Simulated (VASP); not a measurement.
Here is the system:

```
Pt3Ti
1.0
    3.96917     0.00000     0.00000
    0.00000     3.96917     0.00000
    0.00000     0.00000     3.96917
Ti Pt
1 3
Direct
  0.00000   0.00000   0.00000
  0.00000   0.50000   0.50000
  0.50000   0.00000   0.50000
  0.50000   0.50000   0.00000
```

Computed with RPBE GGA, VASP's PBE PAW potentials (set 64) (plane waves; VASP). Run with 520 eV cut-off, 9×9×9 Γ-centred mesh, tetrahedra with Blöchl corrections, potentials Ti_sv Pt.

Unless said otherwise, spin-orbit coupling is left out, though it shifts the bands of the heavy elements here.

Question: Tabulate the total density of states (states/eV per cell) against energy (eV; zero at the valence-band maximum or, without a gap, the Fermi level), from about 10 eV below the Fermi level to just above it.

Answer: 
(E (eV), DOS (states/eV)): (-9.95, 0.00); (-9.39, 0.15); (-8.83, 0.29); (-8.27, 0.46); (-7.71, 0.76); (-7.15, 1.20); (-6.59, 1.56); (-6.03, 7.32); (-5.47, 5.86); (-4.92, 4.75); (-4.36, 6.74); (-3.80, 5.40); (-3.24, 9.78); (-2.68, 5.75); (-2.12, 4.51); (-1.56, 4.90); (-1.00, 2.11); (-0.45, 1.73); (0.11, 3.48)Only 25 bands were computed for 42 electrons, too few to give the density of states higher up.
Within 2 eV below the Fermi level the largest weight inside VASP's projection spheres is Pt d.

The compound is Pt3Ti in the L1_2 structure. It was relaxed first.
